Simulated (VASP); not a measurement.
# Ge4Br in VASP: work function with PBE

Aim: the work function of Ge4Br with PBE.

Program: VASP 6.6.1. These are calculated values, not measurements. Logs are shortened: lines on timing, memory, paths and dates and some standing lists are left out, and cuts for length are marked.

## 1. The slab as given

The cell holds a slab with vacuum, 10 atoms: a = 4.070 Å, b = 4.070 Å, c = 29.481 Å, α = 90.00°, β = 90.00°, γ = 120.00°.

The cell was built by a generator and needn't be a form met in nature.

## 2. Work function, PBE

INCAR reads:

```
SYSTEM = Ge4Br
PREC     = Accurate       ! precision mode
ENCUT    = 700            ! plane-wave cutoff, eV
EDIFF    = 1E-6           ! SCF threshold, eV
ISMEAR   = 0              ! smearing method
SIGMA    = 0.03           ! smearing width, eV
LREAL    = .FALSE.        ! projectors in reciprocal space
LASPH    = .TRUE.         ! aspherical terms in the spheres
NELM     = 60             ! most SCF steps
ALGO     = Normal         ! electronic algorithm
ISIF     = 2              ! what is computed and relaxed
LWAVE    = .FALSE.        ! write WAVECAR
LCHARG   = .TRUE.         ! write CHGCAR
LDIPOL   = .TRUE.       
IDIPOL   = 3            
DIPOL    = 0.5 0.5 0.500
GGA      = PE             ! functional
LVHAR    = .TRUE.       
LVACPOTAV= .TRUE.       
KPAR     = 4
```

KPOINTS reads:

```
Automatic mesh
0
G
  7 7 1
  0 0 0
```

POSCAR reads:

```
Ge4Br                                   
1.0
    4.0702056100      0.0000000000      0.0000000000
   -2.0351028600      3.5249014400      0.0000000000
    0.0000000000      0.0000000000     29.4807684000
  Ge              Br            
     8     2
Direct
     0.0000000000000000    0.0000000000000000    0.3172537002288808
     0.6666669999999968    0.3333330000000032    0.3444051393286582
     0.6666669999999968    0.3333330000000032    0.4291302670861626
     0.3333330000000032    0.6666669999999968    0.4576831957412560
     0.3333330000000032    0.6666669999999968    0.5423168042587438
     1.0000000000000000    0.0000000000000000    0.5708697329138374
     1.0000000000000000    0.0000000000000000    0.6555948606713418
     0.6666669999999968    0.3333330000000032    0.6827462997711192
     0.6666669999999968    0.3333330000000032    0.7620016547312738
     0.0000000000000000    0.0000000000000000    0.2379983452687262
```

Potentials or basis: VASP PAW PBE potentials, release 64 (Ge_d, Br).

Launch:

```bash
> cat potpaw_PBE.64/Ge_d/POTCAR potpaw_PBE.64/Br/POTCAR > POTCAR
> mpirun -np 4 vasp_std > vasp.out
```

OUTCAR:

```text
SYSTEM = Ge4Br
   PREC = Accurate
   ENCUT = 700
   EDIFF = 1E-6
   ISMEAR = 0
   LREAL = .FALSE.
   LASPH = .TRUE.
   NELM = 60
   ISIF = 2
   GGA = PE

 ion  position               nearest neighbor table
   1  0.000  0.000  0.317-  10 2.34   2 2.48   2 2.48   2 2.48
   2  0.667  0.333  0.344-   1 2.48   1 2.48   1 2.48   3 2.50
   3  0.667  0.333  0.429-   4 2.50   4 2.50   4 2.50   2 2.50
   4  0.333  0.667  0.458-   5 2.50   3 2.50   3 2.50   3 2.50
   5  0.333  0.667  0.542-   4 2.50   6 2.50   6 2.50   6 2.50
   6  0.000  0.000  0.571-   5 2.50   5 2.50   5 2.50   7 2.50
   7  0.000  0.000  0.656-   8 2.48   8 2.48   8 2.48   6 2.50
   8  0.667  0.333  0.683-   9 2.34   7 2.48   7 2.48   7 2.48
   9  0.667  0.333  0.762-   8 2.34
  10  0.000  0.000  0.238-   1 2.34

  LATTYP: Found a hexagonal cell.
 ALAT       =     4.0702056100
 C/A-ratio  =     7.2430661310

  Lattice vectors:

 A1 = (   4.0702056100,   0.0000000000,   0.0000000000)
 A2 = (  -2.0351028600,   3.5249014400,   0.0000000000)
 A3 = (   0.0000000000,   0.0000000000,  29.4807684000)

Analysis of symmetry for initial positions (statically):
=====================================================================
 Subroutine PRICEL returns:
 Original cell was already a primitive cell.

 Routine SETGRP: Setting up the symmetry group for a
 hexagonal supercell.

 Subroutine GETGRP returns: Found 12 space group operations
 (whereof  6 operations were pure point group operations)
 out of a pool of 24 trial point group operations.

The static configuration has the point symmetry C_3v.
 The point group associated with its full space group is D_3d.

Analysis of symmetry for dynamics (positions and initial velocities):
=====================================================================
 Subroutine PRICEL returns:
 Original cell was already a primitive cell.

 Routine SETGRP: Setting up the symmetry group for a
 hexagonal supercell.

 Subroutine GETGRP returns: Found 12 space group operations
 (whereof  6 operations were pure point group operations)
 out of a pool of 24 trial point group operations.

The dynamic configuration has the point symmetry C_3v.
 The point group associated with its full space group is D_3d.

 Subroutine INISYM returns: Found 12 space group operations
 (whereof  6 operations are pure point group operations),
 and found     1 'primitive' translations

----------------------------------------------------------------------------------------

                                     Primitive cell

  volume of cell :     422.9628

  direct lattice vectors                    reciprocal lattice vectors
     4.070205610  0.000000000  0.000000000     0.245687834  0.141847942  0.000000000
    -2.035102860  3.524901440  0.000000000     0.000000000  0.283695875  0.000000000
     0.000000000  0.000000000 29.480768400     0.000000000  0.000000000  0.033920418

  length of vectors
     4.070205610  4.070205623 29.480768400     0.283695876  0.283695875  0.033920418

  position of ions in fractional coordinates (direct lattice)
     0.000000000  0.000000000  0.317253700
     0.666667000  0.333333000  0.344405139
     0.666667000  0.333333000  0.429130267
     0.333333000  0.666667000  0.457683196
     0.333333000  0.666667000  0.542316804
     0.000000000  0.000000000  0.570869733
     0.000000000  0.000000000  0.655594861
     0.666667000  0.333333000  0.682746300
     0.666667000  0.333333000  0.762001655
     0.000000000  0.000000000  0.237998345

  ion indices of the primitive-cell ions
   primitive index   ion index
                 1           1
                 2           2
                 3           3
                 4           4
                 5           5
                 6           6
                 7           7
                 8           8
                 9           9
                10          10

----------------------------------------------------------------------------------------

 KPOINTS: Automatic mesh

Automatic generation of k-mesh.
 Grid dimensions read from file:
 generate k-points for:    7    7    1

 Generating k-lattice:

  Cartesian coordinates                     Fractional coordinates (reciprocal lattice)
     0.035098262  0.020263992  0.000000000     0.142857143  0.000000000  0.000000000
     0.000000000  0.040527982  0.000000000     0.000000000  0.142857143  0.000000000
     0.000000000  0.000000000  0.033920418     0.000000000  0.000000000  1.000000000

  Length of vectors
     0.040527982  0.040527982  0.033920418

  Shift w.r.t. Gamma in fractional coordinates (k-lattice)
     0.000000000  0.000000000  0.000000000

 Subroutine IBZKPT returns following result:
 ===========================================

 Found      8 irreducible k-points:

 Following reciprocal coordinates:
            Coordinates               Weight
  0.000000  0.000000  0.000000      1.000000
  0.142857  0.000000  0.000000      6.000000
  0.285714  0.000000  0.000000      6.000000
  0.428571  0.000000  0.000000      6.000000
  0.142857  0.142857  0.000000      6.000000
  0.285714  0.142857  0.000000     12.000000
  0.428571  0.142857  0.000000      6.000000
  0.285714  0.285714  0.000000      6.000000
   k-points           NKPTS =      8   k-points in BZ     NKDIM =      8   number of bands    NBANDS=     75
   number of dos      NEDOS =    301   number of ions     NIONS =     10
   total plane-waves  NPLWV = 331776
   dimension x,y,z NGX =    36 NGY =   36 NGZ =  256
   dimension x,y,z NGXF=    72 NGYF=   72 NGZF=  512
   ions per type =               8   2
   NGX,Y,Z   is equivalent  to a cutoff of  14.70, 14.70, 14.44 a.u.
   NGXF,Y,Z  is equivalent  to a cutoff of  29.41, 29.41, 28.87 a.u.
 SYSTEM =  Ge4Br
   PREC   = accura    normal or accurate (medium, high low for compatibility)
   ISTART =      0    job   : 0-new  1-cont  2-samecut
   ICHARG =      2    charge: 1-file 2-atom 10-const
   ISPIN  =      1    spin polarized calculation?
   LNONCOLLINEAR =      F non collinear calculations
   LSORBIT =      F    spin-orbit coupling
   LASPH  =      T    aspherical Exc in radial PAW
   ENCUT  =  700.0 eV  51.45 Ry    7.17 a.u.   8.78  8.78 63.60*2*pi/ulx,y,z
   NELM   =     60;   NELMIN=  2; NELMDL= -5     # of ELM steps
   EDIFF  = 0.1E-05   stopping-criterion for ELM
   LREAL  =      F    real-space projection
   EDIFFG = 0.1E-04   stopping-criterion for IOM
   NSW    =      0    number of steps for IOM
   IBRION =     -1    ionic relax: 0-MD 1-quasi-New 2-CG
   NFREE  =      0    steps in history (QN), initial steepest desc. (CG)
   ISIF   =      2    stress and relaxation
   ISYM   =      2    0-nonsym 1-usesym 2-fastsym
   POTIM  = 0.5000    time-step for ionic-motion
   TEBEG  =    0.0;   TEEND  =   0.0 temperature during run
   PSTRESS=    0.0 pullay stress
   NELECT =     126.0000    total number of electrons
   NUPDOWN=      -1.0000    fix difference up-down
   EMIN   =  10.00;   EMAX   =-10.00  energy-range for DOS
   EFERMI =   0.00;   METHOD = LEGACY
   ISMEAR =     0;   SIGMA  =   0.03  broadening in eV -4-tet -1-fermi 0-gaus
   EFERMI_NEDOS =   21; number of points for ismear=-14 and -15
   IALGO  =     38    algorithm
   IMIX   =      4    mixing-type and parameters
     AMIX     =   0.40;   BMIX     =  1.00
     AMIX_MAG =   1.60;   BMIX_MAG =  1.00
  volume/ion in A,a.u.               =      42.30       285.43
  Fermi-wavevector in a.u.,A,eV,Ry     =   1.093363  2.066156 16.264980  1.195442
  Thomas-Fermi vector in A             =   2.229647
   LORBIT       =      0    0 simple, 1 ext, 2 COOP (PROOUT), +10 PAW based schemes
   GGA     = PE    functional components
   LHFCALC =     F    Hartree Fock is set to
   AEXX    =    0.0000 exact exchange contribution
   IVDW    =     0    specifies the selected vdW correction
   LEPSILON=     F    determine dielectric tensor
   LRPA    =     F    only Hartree local field effects (RPA)
 non-spin polarized calculation
 Gauss-broadening in eV      SIGMA  =   0.03
  energy-cutoff  :      700.00
  volume of cell :      422.96
 maximum number of plane-waves:     17821
 NGX is ok and might be reduce to    36
   NGX = 17   NGY = 17   NGZ =127

 dipolmoment           0.000000      0.000000     -0.000000 electrons x Angstroem

 number of electron     126.0000039 magnetization

 dipolmoment           0.000000      0.000000      0.000000 electrons x Angstroem

 Free energy of the ion-electron system (eV)
  ---------------------------------------------------
  ext. energy  EPLUGINS =         0.00000000
  ---------------------------------------------------
  free energy    TOTEN  =       -40.82206168 eV

  energy without entropy =      -40.82137083  energy(sigma->0) =      -40.82171626

 E-fermi :  -0.0736     XC(G=0):  -5.9466

 val. band max:       -0.0736278912   @ k =   0.0000   0.0000   0.0000
 cond. band min:      -0.0736185508   @ k =   0.0000   0.0000   0.0000
 fundamental gap:      0.0000093404
 Fermi energy:        -0.0736231829

 k-point     1 :       0.0000    0.0000    0.0000
  band No.  band energies     occupation
      1     -24.9654      2.00000
      2     -24.9654      2.00000
      3     -24.9535      2.00000
      4     -24.9535      2.00000
      5     -24.9534      2.00000
      6     -24.9534      2.00000
[... 67 lines left out ...]
     74       3.6383      0.00000
     75       3.6409      0.00000

 k-point     2 :       0.1429    0.0000    0.0000
  band No.  band energies     occupation
      1     -24.9706      2.00000
      2     -24.9706      2.00000
      3     -24.9551      2.00000
      4     -24.9551      2.00000
      5     -24.9509      2.00000
      6     -24.9509      2.00000
[... 67 lines left out ...]
     74       3.8509      0.00000
     75       3.8695      0.00000

 k-point     3 :       0.2857    0.0000    0.0000
  band No.  band energies     occupation
      1     -24.9768      2.00000
      2     -24.9768      2.00000
      3     -24.9574      2.00000
      4     -24.9574      2.00000
      5     -24.9481      2.00000
      6     -24.9480      2.00000
[... 67 lines left out ...]
     74       4.9786      0.00000
     75       5.4703      0.00000

 k-point     4 :       0.4286    0.0000    0.0000
  band No.  band energies     occupation
      1     -24.9794      2.00000
      2     -24.9793      2.00000
      3     -24.9582      2.00000
      4     -24.9582      2.00000
      5     -24.9459      2.00000
      6     -24.9458      2.00000
[... 67 lines left out ...]
     74       5.3482      0.00000
     75       5.7762      0.00000

 k-point     5 :       0.1429    0.1429    0.0000
  band No.  band energies     occupation
      1     -24.9754      2.00000
      2     -24.9754      2.00000
      3     -24.9584      2.00000
      4     -24.9584      2.00000
      5     -24.9479      2.00000
      6     -24.9478      2.00000
[... 67 lines left out ...]
     74       4.5045      0.00000
     75       4.6134      0.00000

 k-point     6 :       0.2857    0.1429    0.0000
  band No.  band energies     occupation
      1     -24.9790      2.00000
      2     -24.9789      2.00000
      3     -24.9618      2.00000
      4     -24.9617      2.00000
      5     -24.9453      2.00000
      6     -24.9453      2.00000
[... 67 lines left out ...]
     74       5.1810      0.00000
     75       5.2351      0.00000

 k-point     7 :       0.4286    0.1429    0.0000
  band No.  band energies     occupation
      1     -24.9800      2.00000
      2     -24.9799      2.00000
      3     -24.9630      2.00000
      4     -24.9630      2.00000
      5     -24.9445      2.00000
      6     -24.9444      2.00000
[... 67 lines left out ...]
     74       4.9992      0.00000
     75       5.3238      0.00000

 k-point     8 :       0.2857    0.2857    0.0000
  band No.  band energies     occupation
      1     -24.9803      2.00000
      2     -24.9803      2.00000
      3     -24.9669      2.00000
      4     -24.9669      2.00000
      5     -24.9439      2.00000
      6     -24.9439      2.00000
[... 67 lines left out ...]
     74       5.2182      0.00000
     75       5.3695      0.00000

------------------------ aborting loop because EDIFF is reached ----------------------------------------

  FORCE on cell =-STRESS in cart. coord.  units (eV):
  Direction    XX          YY          ZZ          XY          YZ          ZX
  --------------------------------------------------------------------------------------
  -------------------------------------------------------------------------------------
  Total        1.5920135      1.5920135     -0.3538045     -0.0000000      0.0000000      0.0000000
  in kB        6.0305263      6.0305262     -1.3402068     -0.0000001      0.0000000      0.0000000
  external PRESSURE =       3.5736152 kB  Pullay stress =       0.0000000 kB

 VOLUME and BASIS-vectors are now :
 -----------------------------------------------------------------------------
  energy-cutoff  :      700.00
  volume of cell :      422.96
      direct lattice vectors                 reciprocal lattice vectors
     4.070205610  0.000000000  0.000000000     0.245687834  0.141847942  0.000000000
    -2.035102860  3.524901440  0.000000000     0.000000000  0.283695875  0.000000000
     0.000000000  0.000000000 29.480768400     0.000000000  0.000000000  0.033920418

 POSITION                                       TOTAL-FORCE (eV/Angst)
 -----------------------------------------------------------------------------------
      0.00000      0.00000      9.35288        -0.000000      0.000000      0.008132
      2.03510      1.17497     10.15333         0.000000      0.000000      0.005119
      2.03510      1.17497     12.65109         0.000000     -0.000000      0.004180
     -0.00000      2.34994     13.49285         0.000000     -0.000000      0.002801
     -0.00000      2.34994     15.98792        -0.000000      0.000000     -0.002801
      0.00000      0.00000     16.82968        -0.000000      0.000000     -0.004180
      0.00000      0.00000     19.32744        -0.000000      0.000000     -0.005119
      2.03510      1.17497     20.12789         0.000000     -0.000000     -0.008132
      2.03510      1.17497     22.46439         0.000000     -0.000000     -0.008335
      0.00000      0.00000      7.01637        -0.000000      0.000000      0.008335
 -----------------------------------------------------------------------------------
    total drift:                               -0.002551      0.001473      0.001540

  FREE ENERGIE OF THE ION-ELECTRON SYSTEM (eV)
  ---------------------------------------------------
  free  energy   TOTEN  =       -40.8220616829 eV

  energy  without entropy=      -40.8213708325  energy(sigma->0) =      -40.82171626

 vacuum level on the upper side and lower side of the slab         5.395         5.395
```

Wall time 2.6 min (4 MPI ranks of AMD EPYC 9R14 (Zen 4), shared host); peak memory 0.79 GiB.

What came out:

- Free energy: -40.8221 eV
- Largest force: 0.008 eV/Å
- Band gap on the k mesh: none (metal or under the smearing width)
- Work function of the upper face: 5.47 eV
- Work function of the lower face: 5.47 eV

Forces in eV/Å, atoms in the order of the input:
```
Ge   0.000  0.000  0.008
Ge   0.000  0.000  0.005
Ge   0.000  0.000  0.004
Ge   0.000  0.000  0.003
Ge   0.000  0.000 -0.003
Ge   0.000  0.000 -0.004
Ge   0.000  0.000 -0.005
Ge   0.000  0.000 -0.008
Br   0.000  0.000 -0.008
Br   0.000  0.000  0.008
```
